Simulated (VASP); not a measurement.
# Ga2AsN (R3m) in VASP: further runs

Aim: see how the results for Ga2AsN move with the level of theory and the settings. Levels: PBEsol, r2SCAN. Tasks: band structure.

Everything below comes from runs of VASP 6.6.1. Logs are shortened: lines on timing, memory, paths and dates and some standing lists are left out, and cuts for length are marked.

## (1) Starting point

It takes space group R3m (No. 160, trigonal). The conventional cell has a = 3.336 Å, b = 3.336 Å, c = 16.850 Å, α = 90.00°, β = 90.00°, γ = 120.00°. Around Ga (site symmetry 3m) lie 3 N at 1.96 Å. Around Ga (site symmetry 3m) lie 1 N at 1.86 Å. N (site symmetry 3m) is surrounded by 4 Ga at 1.86 to 1.96 Å. Around As (site symmetry 3m) lie 4 Ga at 2.22 to 2.26 Å.

The cell comes from a database or a generator and needn't be the stable form of this composition.

## (2) Band structure, PBEsol

File INCAR:

```
SYSTEM = Ga2AsN
PREC = Accurate
ENCUT = 200
EDIFF = 1E-7
ISMEAR = 0
SIGMA = 0.02
LREAL = .False.
LASPH = .True.
NELM = 60
ALGO = Normal
ISIF = 2
LWAVE = .False.
LCHARG = .False.
GGA = PS
NBANDS = 26
```

File KPOINTS:

```
Automatic mesh
0
Gamma
  8 8 8
  0 0 0
```

File POSCAR:

```
Ga2AsN                                  
1.0
    0.0000000000     -2.3589522711     -2.3589522711
   -2.3589522711      0.0000000000     -2.3589522711
    2.4564828100      2.4564828100     -4.8154350811
  Ga              N               As            
     2     1     1
Direct
     0.5153894551165230    0.5153894551165230    0.4538316346504314
     0.9820522779209794    0.9820522779209794    0.0538431662370618
     0.8715535755584835    0.8715535755584835    0.3853392733245491
     0.3810046914040140    0.3810046914040140    0.8569859257879577
```

File KPOINTS_OPT:

```
path GLB1,BZGX,QFP1Z,LP
15
line-mode
reciprocal
 0.0000000000  0.0000000000  0.0000000000  G
 0.0000000000 -0.5000000000  0.0000000000  L

 0.0000000000 -0.5000000000  0.0000000000  L
 0.3750000000 -0.3125000000  0.1875000000  B1

 0.3125000000 -0.3125000000  0.5000000000  B
 0.0000000000  0.0000000000  0.5000000000  Z

 0.0000000000  0.0000000000  0.5000000000  Z
 0.0000000000  0.0000000000  0.0000000000  G

 0.0000000000  0.0000000000  0.0000000000  G
 0.3437500000 -0.3437500000  0.0000000000  X

 0.3437500000 -0.3125000000  0.3437500000  Q
 0.5000000000  0.0000000000  0.5000000000  F

 0.5000000000  0.0000000000  0.5000000000  F
 0.4687500000  0.0000000000  0.6562500000  P1

 0.4687500000  0.0000000000  0.6562500000  P1
 0.0000000000  0.0000000000  0.5000000000  Z

 0.0000000000 -0.5000000000  0.0000000000  L
 0.0000000000 -0.4687500000  0.3437500000  P
```

Potentials or basis: VASP PAW PBE potentials, release 64 (Ga_d, N, As).

Launch:

```
$ cat potpaw_PBE.64/Ga_d/POTCAR potpaw_PBE.64/N/POTCAR potpaw_PBE.64/As/POTCAR > POTCAR
$ mpirun -np 1 vasp_std > vasp.out
```

OUTCAR:

```text
SYSTEM = Ga2AsN
   PREC = Accurate
   ENCUT = 200
   EDIFF = 1E-7
   ISMEAR = 0
   LREAL = .False.
   LASPH = .True.
   NELM = 60
   ISIF = 2
   GGA = PS

 ion  position               nearest neighbor table
   1  0.515  0.515  0.454-   3 1.96   3 1.96   3 1.96   4 2.26
   2  0.982  0.982  0.054-   3 1.86   4 2.22   4 2.22   4 2.22
   3  0.872  0.872  0.385-   2 1.86   1 1.96   1 1.96   1 1.96
   4  0.381  0.381  0.857-   2 2.22   2 2.22   2 2.22   1 2.26

  LATTYP: Found a trigonal (rhomboedric) cell.
 ALAT       =     5.9377630983
 COS(alpha) =     0.8421689030

  Lattice vectors:

 A1 = (   2.4564828100,   4.8154350811,  -2.4564828100)
 A2 = (   4.8154350811,   2.4564828100,  -2.4564828100)
 A3 = (   2.4564828100,   2.4564828100,  -4.8154350811)

Analysis of symmetry for initial positions (statically):
=====================================================================
 Subroutine PRICEL returns:
 Original cell was already a primitive cell.

 Routine SETGRP: Setting up the symmetry group for a
 trigonal (rhombohedral) supercell.

 Subroutine GETGRP returns: Found  6 space group operations
 (whereof  6 operations were pure point group operations)
 out of a pool of 12 trial point group operations.

The static configuration has the point symmetry C_3v.

Analysis of symmetry for dynamics (positions and initial velocities):
=====================================================================
 Subroutine PRICEL returns:
 Original cell was already a primitive cell.

 Routine SETGRP: Setting up the symmetry group for a
 trigonal (rhombohedral) supercell.

 Subroutine GETGRP returns: Found  6 space group operations
 (whereof  6 operations were pure point group operations)
 out of a pool of 12 trial point group operations.

The dynamic configuration has the point symmetry C_3v.

 Subroutine INISYM returns: Found  6 space group operations
 (whereof  6 operations are pure point group operations),
 and found     1 'primitive' translations

----------------------------------------------------------------------------------------

                                     Primitive cell

  volume of cell :      54.1352

  direct lattice vectors                    reciprocal lattice vectors
     0.000000000 -2.358952271 -2.358952271     0.107041731 -0.316875281 -0.107041731
    -2.358952271  0.000000000 -2.358952271    -0.316875281  0.107041731 -0.107041731
     2.456482810  2.456482810 -4.815435081     0.102791819  0.102791819 -0.102791819

  length of vectors
     3.336062295  3.336062295  5.937763098     0.351177745  0.351177745  0.178040652

  position of ions in fractional coordinates (direct lattice)
     0.515389455  0.515389455  0.453831635
     0.982052278  0.982052278  0.053843166
     0.871553576  0.871553576  0.385339273
     0.381004691  0.381004691  0.856985926

  ion indices of the primitive-cell ions
   primitive index   ion index
                 1           1
                 2           2
                 3           3
                 4           4

----------------------------------------------------------------------------------------

 KPOINTS: Automatic mesh

Automatic generation of k-mesh.
 Grid dimensions read from file:
 generate k-points for:    8    8    8

 Generating k-lattice:

  Cartesian coordinates                     Fractional coordinates (reciprocal lattice)
     0.013380216 -0.039609410 -0.013380216     0.125000000  0.000000000  0.000000000
    -0.039609410  0.013380216 -0.013380216     0.000000000  0.125000000  0.000000000
     0.012848977  0.012848977 -0.012848977     0.000000000  0.000000000  0.125000000

  Length of vectors
     0.043897218  0.043897218  0.022255082

  Shift w.r.t. Gamma in fractional coordinates (k-lattice)
     0.000000000  0.000000000  0.000000000

 Subroutine IBZKPT returns following result:
 ===========================================

 Found     65 irreducible k-points:

 Following reciprocal coordinates:
            Coordinates               Weight
  0.000000  0.000000  0.000000      1.000000
  0.125000  0.000000  0.000000      6.000000
  0.250000  0.000000  0.000000      6.000000
  0.375000  0.000000  0.000000      6.000000
  0.500000  0.000000  0.000000      3.000000
  0.125000  0.125000  0.000000      6.000000
[... 16 lines left out ...]
  0.250000  0.000000  0.125000      6.000000
  0.375000  0.000000  0.125000      6.000000
 [... further k-points ...]
   k-points           NKPTS =     65   k-points in BZ     NKDIM =     65   number of bands    NBANDS=     26
   number of dos      NEDOS =    301   number of ions     NIONS =      4
   total plane-waves  NPLWV =   7168
   dimension x,y,z NGX =    16 NGY =   16 NGZ =   28
   dimension x,y,z NGXF=    32 NGYF=   32 NGZF=   56
   ions per type =               2   1   1
   NGX,Y,Z   is equivalent  to a cutoff of   7.97,  7.97,  7.84 a.u.
   NGXF,Y,Z  is equivalent  to a cutoff of  15.95, 15.95, 15.68 a.u.
 SYSTEM =  Ga2AsN
   PREC   = accura    normal or accurate (medium, high low for compatibility)
   ISTART =      0    job   : 0-new  1-cont  2-samecut
   ICHARG =      2    charge: 1-file 2-atom 10-const
   ISPIN  =      1    spin polarized calculation?
   LNONCOLLINEAR =      F non collinear calculations
   LSORBIT =      F    spin-orbit coupling
   LASPH  =      T    aspherical Exc in radial PAW
   ENCUT  =  200.0 eV  14.70 Ry    3.83 a.u.   3.85  3.85  6.85*2*pi/ulx,y,z
   NELM   =     60;   NELMIN=  2; NELMDL= -5     # of ELM steps
   EDIFF  = 0.1E-06   stopping-criterion for ELM
   LREAL  =      F    real-space projection
   EDIFFG = 0.1E-05   stopping-criterion for IOM
   NSW    =      0    number of steps for IOM
   IBRION =     -1    ionic relax: 0-MD 1-quasi-New 2-CG
   NFREE  =      0    steps in history (QN), initial steepest desc. (CG)
   ISIF   =      2    stress and relaxation
   ISYM   =      2    0-nonsym 1-usesym 2-fastsym
   POTIM  = 0.5000    time-step for ionic-motion
   TEBEG  =    0.0;   TEEND  =   0.0 temperature during run
   PSTRESS=    0.0 pullay stress
   NELECT =      36.0000    total number of electrons
   NUPDOWN=      -1.0000    fix difference up-down
   EMIN   =  10.00;   EMAX   =-10.00  energy-range for DOS
   EFERMI =   0.00;   METHOD = LEGACY
   ISMEAR =     0;   SIGMA  =   0.02  broadening in eV -4-tet -1-fermi 0-gaus
   EFERMI_NEDOS =   21; number of points for ismear=-14 and -15
   IALGO  =     38    algorithm
   IMIX   =      4    mixing-type and parameters
     AMIX     =   0.40;   BMIX     =  1.00
     AMIX_MAG =   1.60;   BMIX_MAG =  1.00
  volume/ion in A,a.u.               =      13.53        91.33
  Fermi-wavevector in a.u.,A,eV,Ry     =   1.428946  2.700316 27.781546  2.041886
  Thomas-Fermi vector in A             =   2.548953
   LORBIT       =      0    0 simple, 1 ext, 2 COOP (PROOUT), +10 PAW based schemes
   GGA     = PS    functional components
   LHFCALC =     F    Hartree Fock is set to
   AEXX    =    0.0000 exact exchange contribution
   IVDW    =     0    specifies the selected vdW correction
   LEPSILON=     F    determine dielectric tensor
   LRPA    =     F    only Hartree local field effects (RPA)
 non-spin polarized calculation
 Gauss-broadening in eV      SIGMA  =   0.02
  energy-cutoff  :      200.00
  volume of cell :       54.14
 maximum number of plane-waves:       360
   NGX =  7   NGY =  7   NGZ = 13

 number of electron      36.0000099 magnetization

 Free energy of the ion-electron system (eV)
  ---------------------------------------------------
  ext. energy  EPLUGINS =         0.00000000
  ---------------------------------------------------
  free energy    TOTEN  =       -19.09710430 eV

  energy without entropy =      -19.09698737  energy(sigma->0) =      -19.09704584

 E-fermi :   8.1430     XC(G=0): -11.7453

 val. band max:        8.1241656449   @ k =  -0.1250  -0.1250   0.3750
 cond. band min:       8.1638602631   @ k =   0.1250   0.0000   0.0000
 fundamental gap:      0.0396946182
 Fermi energy:         8.1430497664

 k-point     1 :       0.0000    0.0000    0.0000
  band No.  band energies     occupation
      1     -11.0284      2.00000
      2      -8.7479      2.00000
      3      -8.7479      2.00000
      4      -8.7353      2.00000
      5      -8.5454      2.00000
      6      -8.5454      2.00000
[... 18 lines left out ...]
     25      14.0435      0.00000
     26      15.7225      0.00000

 k-point     2 :       0.1250    0.0000    0.0000
  band No.  band energies     occupation
      1     -10.9396      2.00000
      2      -8.7763      2.00000
      3      -8.7173      2.00000
      4      -8.6352      2.00000
      5      -8.5504      2.00000
      6      -8.5472      2.00000
[... 18 lines left out ...]
     25      14.8963      0.00000
     26      16.7343      0.00000

 k-point     3 :       0.2500    0.0000    0.0000
  band No.  band energies     occupation
      1     -10.7494      2.00000
      2      -8.7871      2.00000
      3      -8.6972      2.00000
      4      -8.5809      2.00000
      5      -8.5443      2.00000
      6      -8.4800      2.00000
[... 18 lines left out ...]
     25      16.7172      0.00000
     26      16.8144      0.00000

 k-point     4 :       0.3750    0.0000    0.0000
  band No.  band energies     occupation
      1     -10.5814      2.00000
      2      -8.7534      2.00000
      3      -8.6505      2.00000
      4      -8.6084      2.00000
      5      -8.5058      2.00000
      6      -8.4428      2.00000
[... 18 lines left out ...]
     25      16.8660      0.00000
     26      17.1526      0.00000
[... 496 lines left out ...]
      1     -11.0186      2.00000
      2      -8.7457      2.00000
      3      -8.7457      2.00000
      4      -8.7167      2.00000
      5      -8.5424      2.00000
      6      -8.5424      2.00000
[... 18 lines left out ...]
     25      14.1437      0.00000
     26      16.1074      0.00000

 k-point    23 :       0.2500    0.0000    0.1250
  band No.  band energies     occupation
      1     -10.7486      2.00000
      2      -8.7823      2.00000
      3      -8.6916      2.00000
      4      -8.5806      2.00000
      5      -8.5506      2.00000
      6      -8.4888      2.00000
[... 18 lines left out ...]
     25      16.7779      0.00000
     26      17.0231      0.00000

 k-point    24 :       0.3750    0.0000    0.1250
  band No.  band energies     occupation
      1     -10.5886      2.00000
      2      -8.7639      2.00000
      3      -8.6614      2.00000
      4      -8.5984      2.00000
      5      -8.5122      2.00000
      6      -8.4491      2.00000
[... 18 lines left out ...]
     25      17.1829      0.00000
     26      17.8349      0.00000

 [... further k-points ...]

------------------------ aborting loop because EDIFF is reached ----------------------------------------

  FORCE on cell =-STRESS in cart. coord.  units (eV):
  Direction    XX          YY          ZZ          XY          YZ          ZX
  --------------------------------------------------------------------------------------
  -------------------------------------------------------------------------------------
  Total      -14.5300473    -14.5300473    -14.5300473      0.6513760     -0.6513760     -0.6513760
  in kB     -430.0291064   -430.0291064   -430.0291064     19.2780252    -19.2780252    -19.2780252
  external PRESSURE =    -430.0291064 kB  Pullay stress =       0.0000000 kB

 VOLUME and BASIS-vectors are now :
 -----------------------------------------------------------------------------
  energy-cutoff  :      200.00
  volume of cell :       54.14
      direct lattice vectors                 reciprocal lattice vectors
     0.000000000 -2.358952271 -2.358952271     0.107041731 -0.316875281 -0.107041731
    -2.358952271  0.000000000 -2.358952271    -0.316875281  0.107041731 -0.107041731
     2.456482810  2.456482810 -4.815435081     0.102791819  0.102791819 -0.102791819

 POSITION                                       TOTAL-FORCE (eV/Angst)
 -----------------------------------------------------------------------------------
     -0.10095     -0.10095     -4.61696        -0.024587     -0.024587      0.024587
     -2.18435     -2.18435     -4.89251        -0.027911     -0.027911      0.027911
     -1.10937     -1.10937     -5.96748         0.078095      0.078095     -0.078095
      1.20640      1.20640     -5.92430        -0.025596     -0.025596      0.025596
 -----------------------------------------------------------------------------------
    total drift:                               -0.001700     -0.001700      0.003004

  FREE ENERGIE OF THE ION-ELECTRON SYSTEM (eV)
  ---------------------------------------------------
  free  energy   TOTEN  =       -19.0971043031 eV

  energy  without entropy=      -19.0969873733  energy(sigma->0) =      -19.09704584
```

Run time: 19 s. Hardware: 1 thread of Intel Xeon 6975P-C (Granite Rapids), shared host; peak memory 0.15 GiB.

The run converged, but a check on its numbers failed (symmetry, net force, bounds or a known fault of this set-up), so they aren't taken as properties of the crystal.

Caveat: the cutoff lies under the usual one of these potentials, so the numbers hold a large basis-set error; the pressure on the cell as given is tens of GPa; the PAW data sets were made with another functional, which shifts forces and pressure a little.

[end of part 1 of 3]
